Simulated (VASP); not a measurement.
Zr3PdSe4: relaxation of cell and atoms with PBE

Crystal: Zr3PdSe4.

```
Zr Pd Se
1.0
     3.19192    0.00000    0.00000
     0.00000    3.19192    0.00000
     0.00000    0.00000   15.68975
Zr Pd Se
3 1 4
Cartesian
  1.5960 1.5960 4.0183
  1.5960 1.5960 7.8449
  1.5960 1.5960 11.6715
  1.5960 1.5960 0.0000
  0.0000 0.0000 13.5469
  0.0000 0.0000 2.1428
  0.0000 0.0000 5.9318
  0.0000 0.0000 9.7579
```

The cell was built by a generator and needn't be a form met in nature.

```
Program                : VASP 6.6.1
Task                   : relaxation of cell and atoms
Functional             : PBE
Potentials or basis    : VASP PAW PBE potentials, release 64 (Zr_sv, Pd, Se)
Cutoff                 : 520 eV
k mesh                 : 4 × 4 × 1
Occupations            : gaussian, width 0.15 eV
Spin                   : no spin polarisation
Further INCAR settings : PREC = Normal; ALGO = Fast; EDIFF = 0.0001; IBRION = 2; EDIFFG = -0.08; NSW = 24; ISIF = 3
```

```
Relaxed volume                         : 19.09 Å³/atom
Relaxed cell                           : a = 3.381 Å, b = 3.381 Å, c = 13.362 Å, α = 90.00°, β = 90.00°, γ = 90.00°
Space group after relaxing (to 0.05 Å) : P4/mmm (No. 123)
Energy gained by relaxing              : 288.3 meV/atom
Ionic steps                            : 16
Pressure after relaxing                : 0.2 GPa
Largest force after relaxing           : 0.055 eV/Å
Band gap on the k mesh                 : none (metal or under the smearing width)
```

Forces in eV/Å, atoms in the order of the input:
```
Zr   0.000  0.000 -0.038
Zr   0.000  0.000  0.000
Zr   0.000  0.000  0.038
Pd   0.000  0.000  0.000
Se   0.000  0.000 -0.025
Se   0.000  0.000  0.025
Se   0.000  0.000 -0.055
Se   0.000  0.000  0.055
```

Step by step:
```
step  energy change (eV)  largest force (eV/Å)  pressure (GPa)  volume (Å³)
   1              0.0000                0.8706           -1.93       159.85
   2             -1.9830                1.0456            0.62       153.04
   3             -2.0625                1.2023            1.71       151.38
   4             -2.1903                0.7313           -1.20       155.69
   5             -2.1983                0.5573           -2.20       157.37
   6             -2.2516                0.5204            0.65       153.59
   7             -2.2557                0.4292            0.13       154.35
   8             -2.2745                0.2974           -0.05       154.20
   9             -2.2889                0.1347           -0.22       153.91
  10             -2.3016                0.1065           -0.09       153.34
  11             -2.3053                0.0932            0.10       152.75
  12             -2.3054                0.0853            0.08       152.81
  13             -2.3045                0.0990            0.20       153.08
  14             -2.3054                0.0808           -0.03       152.86
  15             -2.3054                0.0853           -0.05       152.83
  16             -2.3065                0.0550            0.20       152.76
```

Final structure:
```
Zr Pd Se
1.0
     3.38111    0.00000    0.00000
     0.00000    3.38111    0.00000
     0.00000    0.00000   13.36223
Zr Pd Se
3 1 4
Cartesian
  1.6906 1.6906 3.2150
  1.6906 1.6906 6.6811
  1.6906 1.6906 10.1472
  1.6906 1.6906 13.3622
  0.0000 0.0000 11.5850
  0.0000 0.0000 1.7772
  0.0000 0.0000 5.0606
  0.0000 0.0000 8.3016
```

Levels at points of the mesh, in eV from the Fermi level:
```
           k point  band 31  band 32  band 33  band 34  band 35  band 36  band 37  band 38  band 39  band 40
(0.00, 0.00, 0.00)    -1.60    -1.60    -1.36    -1.03    -0.32    -0.17    -0.17     1.06     2.01     2.42
(0.50, 0.00, 0.00)    -1.15    -0.81    -0.80    -0.59    -0.32    -0.31     1.04     1.45     1.53     2.03
(0.50, 0.50, 0.00)    -0.93    -0.56    -0.35    -0.29    -0.10     1.16     1.16     1.77     1.77     1.90
```

It took 2.8 min on 1 thread of Intel(R) Xeon(R) 6975P-C (Granite Rapids), on a shared host, peak memory 0.2 GiB.

Caveat: the k mesh is coarse (spacing up to 0.49 Å⁻¹), so the values aren't converged; the relaxation stopped at a loose force limit of 0.08 eV/Å, so its end isn't a converged minimum.
